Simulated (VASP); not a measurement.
Calculation: PBE GGA, VASP's PBE PAW potentials (set 64) (plane waves; VASP).

VASP input:

### INCAR
```
SYSTEM = IrO2(110) slab
PREC = Normal
ENCUT = 450
EDIFF = 1E-6
NELM = 100
ALGO = Normal
LREAL = Auto
LASPH = .TRUE.
ISMEAR = 1
SIGMA = 0.1
GGA = PE
LMAXMIX = 6
LWAVE = .FALSE.
LCHARG = .FALSE.
NELMIN = 4
LDIPOL = .TRUE.
IDIPOL = 3
DIPOL = 0.5 0.5 0.5
LVHAR = .TRUE.
LORBIT = 11
```

File POSCAR:
```
IrO2(110) slab
1
    3.1867902442     0.0000000000     0.0000000000
    0.0000000000     6.4246244315     0.0000000000
    0.0000000000     0.0000000000    24.7799222320
O Ir
12 6
Direct
  1.0000000000   0.5000000000   0.3212276863
  1.0000000000   0.0000000000   0.4502278433
  0.5000000000   0.8101123936   0.3664493471
  0.5000000000   0.1898876064   0.3664493471
  1.0000000000   0.5000000000   0.4195952235
  1.0000000000   0.5000000000   0.5804047765
  0.5000000000   0.3083925774   0.5000000000
  0.5000000000   0.6916074226   0.5000000000
  1.0000000000   0.0000000000   0.5497721567
  0.5000000000   0.8101123936   0.6335506529
  0.5000000000   0.1898876064   0.6335506529
  1.0000000000   0.5000000000   0.6787723137
  1.0000000000   0.0000000000   0.3716079581
  0.5000000000   0.5000000000   0.3687018709
  1.0000000000   0.5000000000   0.5000000000
  0.5000000000   0.0000000000   0.5000000000
  1.0000000000   0.0000000000   0.6283920419
  0.5000000000   0.5000000000   0.6312981291
```

### KPOINTS
```
Automatic mesh
0
Gamma
9 5 1
0 0 0
```

POTCAR, in this order: O Ir (PBE.64 set). Program: vasp_std. Read from the step before: WAVECAR.

Output

**OSZICAR**
```
       N       E                     dE             d eps       ncg     rms          rms(c)
DAV:   1    -0.123157371036E+03   -0.12316E+03   -0.55999E-03  3964   0.464E-01    0.898E-01
DAV:   2    -0.123226069856E+03   -0.68699E-01   -0.22882E-01  3948   0.262E+00    0.343E+00
DAV:   3    -0.123152664162E+03    0.73406E-01   -0.80745E-02  3905   0.205E+00    0.431E-01
DAV:   4    -0.123153355638E+03   -0.69148E-03   -0.46573E-03  3052   0.265E-01    0.224E-01
DAV:   5    -0.123153411764E+03   -0.56125E-04   -0.38817E-04  3345   0.113E-01    0.128E-01
DAV:   6    -0.123153410698E+03    0.10657E-05   -0.51810E-05  3388   0.443E-02    0.989E-02
DAV:   7    -0.123153403685E+03    0.70130E-05   -0.11342E-05  3145   0.184E-02    0.798E-02
DAV:   8    -0.123153394356E+03    0.93293E-05   -0.10823E-05  2673   0.222E-02    0.584E-02
DAV:   9    -0.123153385736E+03    0.86199E-05   -0.10172E-05  2771   0.199E-02    0.254E-02
DAV:  10    -0.123153384044E+03    0.16919E-05   -0.71867E-06  2476   0.140E-02    0.388E-03
DAV:  11    -0.123153384566E+03   -0.52163E-06   -0.11712E-06  1453   0.576E-03
   1 F= -.12315338E+03 E0= -.12314914E+03  d E =-.127278E-01
```

### OUTCAR
```
------------------------ aborting loop because EDIFF is reached ----------------------------------------
  FORCE on cell =-STRESS in cart. coord.  units (eV):
  Direction    XX          YY          ZZ          XY          YZ          ZX
  --------------------------------------------------------------------------------------
  Total       -5.7697756     -4.8485784     -1.7620718     -0.0000000      0.0000000      0.0000000
  in kB      -18.2208378    -15.3117153     -5.5645882     -0.0000000      0.0000000      0.0000000
  external PRESSURE =     -13.0323804 kB  Pullay stress =       0.0000000 kB
  volume of cell :      507.34
      direct lattice vectors                 reciprocal lattice vectors
     3.186790244  0.000000000  0.000000000     0.313795363  0.000000000  0.000000000
     0.000000000  6.424624431  0.000000000     0.000000000  0.155651122  0.000000000
     0.000000000  0.000000000 24.779922232     0.000000000  0.000000000  0.040355252
 POSITION                                       TOTAL-FORCE (eV/Angst)
 -----------------------------------------------------------------------------------
      0.00000      3.21231      7.96000         0.000000     -0.000000     -0.000372
      0.00000      0.00000     11.15661         0.000000     -0.000000      0.011032
      1.59340      5.20467      9.08059         0.000000      0.000394     -0.007134
      1.59340      1.21996      9.08059         0.000000     -0.000394     -0.007134
      0.00000      3.21231     10.39754         0.000000     -0.000000     -0.018520
      0.00000      3.21231     14.38239         0.000000     -0.000000      0.018520
      1.59340      1.98131     12.38996         0.000000     -0.014064      0.000000
      1.59340      4.44332     12.38996         0.000000      0.014064      0.000000
      0.00000      0.00000     13.62331         0.000000     -0.000000     -0.011032
      1.59340      5.20467     15.69934         0.000000      0.000394      0.007134
      1.59340      1.21996     15.69934         0.000000     -0.000394      0.007134
      0.00000      3.21231     16.81993         0.000000     -0.000000      0.000372
      0.00000      0.00000      9.20842         0.000000     -0.000000     -0.012429
      1.59340      3.21231      9.13640         0.000000     -0.000000     -0.014441
      0.00000      3.21231     12.38996         0.000000     -0.000000      0.000000
      1.59340      0.00000     12.38996         0.000000     -0.000000      0.000000
      0.00000      0.00000     15.57151         0.000000     -0.000000      0.012429
      1.59340      3.21231     15.64352         0.000000     -0.000000      0.014441
 -----------------------------------------------------------------------------------
    total drift:                                0.000000      0.000000      0.000000
  FREE ENERGIE OF THE ION-ELECTRON SYSTEM (eV)
  ---------------------------------------------------
  free  energy   TOTEN  =      -123.1533845656 eV

  energy  without entropy=     -123.1406567796  energy(sigma->0) =     -123.14914197

 total charge

# of ion       s       p       d       tot
------------------------------------------
    1        1.594   3.319   0.000   4.914
    2        1.571   3.418   0.000   4.989
    3        1.566   3.425   0.000   4.991
    4        1.566   3.425   0.000   4.991
    5        1.568   3.431   0.000   4.999
    6        1.568   3.431   0.000   4.999
    7        1.564   3.438   0.000   5.002
    8        1.564   3.438   0.000   5.002
    9        1.571   3.418   0.000   4.989
   10        1.566   3.425   0.000   4.991
   11        1.566   3.425   0.000   4.991
   12        1.594   3.319   0.000   4.914
   13        0.576   0.661   6.911   8.148
   14        0.627   0.809   6.766   8.202
   15        0.606   0.785   6.818   8.208
   16        0.590   0.770   6.891   8.251
   17        0.576   0.661   6.911   8.148
   18        0.627   0.809   6.766   8.202
--------------------------------------------------
tot         22.458  45.409  41.063 108.930
```
(Selected blocks of OUTCAR.)

**OUTCAR**
```
 val. band max:       -1.4714254854   @ k =   0.0000   0.0000   0.0000

 cond. band min:      -1.4626318439   @ k =   0.4444   0.4000   0.0000


 Fermi energy:        -1.4653682502

 k-point     1 :       0.0000    0.0000    0.0000
  band No.  band energies     occupation
      1     -22.3569      2.00000
      2     -21.8891      2.00000
      3     -21.7914      2.00000
      4     -21.6962      2.00000
      5     -20.9674      2.00000
      6     -20.9189      2.00000
      7     -20.8094      2.00000
      8     -20.4172      2.00000
      9     -20.2940      2.00000
     10     -20.2818      2.00000
     11     -19.2699      2.00000
     12     -19.1836      2.00000
     13     -10.9531      2.00000
     14     -10.7764      2.00000
     15     -10.7591      2.00000
     16     -10.6394      2.00000
     17      -9.6386      2.00000
     18      -9.4287      2.00000
     19      -9.2996      2.00000
     20      -9.0871      2.00000
     21      -9.0837      2.00000
     22      -8.7482      2.00000
     23      -8.6166      2.00000
     24      -8.5924      2.00000
     25      -8.5174      2.00000
     26      -7.9066      2.00000
     27      -7.5599      2.00000
     28      -6.9073      2.00000
     29      -6.6584      2.00000
     30      -6.3932      2.00000
     31      -6.3651      2.00000
     32      -6.0934      2.00000
     33      -5.9808      2.00000
     34      -5.9716      2.00000
     35      -5.9479      2.00000
     36      -5.9068      2.00000
     37      -5.7402      2.00000
     38      -5.6192      2.00000
     39      -5.4875      2.00000
     40      -5.4715      2.00000
     41      -5.2678      2.00000
     42      -5.0586      2.00000
     43      -4.6949      2.00000
     44      -4.6189      2.00000
     45      -4.1156      2.00000
     46      -4.0953      2.00000
     47      -3.9514      2.00000
     48      -3.9449      2.00000
     49      -3.8417      2.00000
     50      -3.7601      2.00000
     51      -3.7031      2.00000
...
```

At this cut-off the stress carries a Pulay error, which pulls relaxed volumes low. Unless said otherwise, spin-orbit coupling is left out, though it shifts the bands of the heavy elements here.

The cell is a thin slab with vacuum, built from IrO2 (rutile): (110) face.
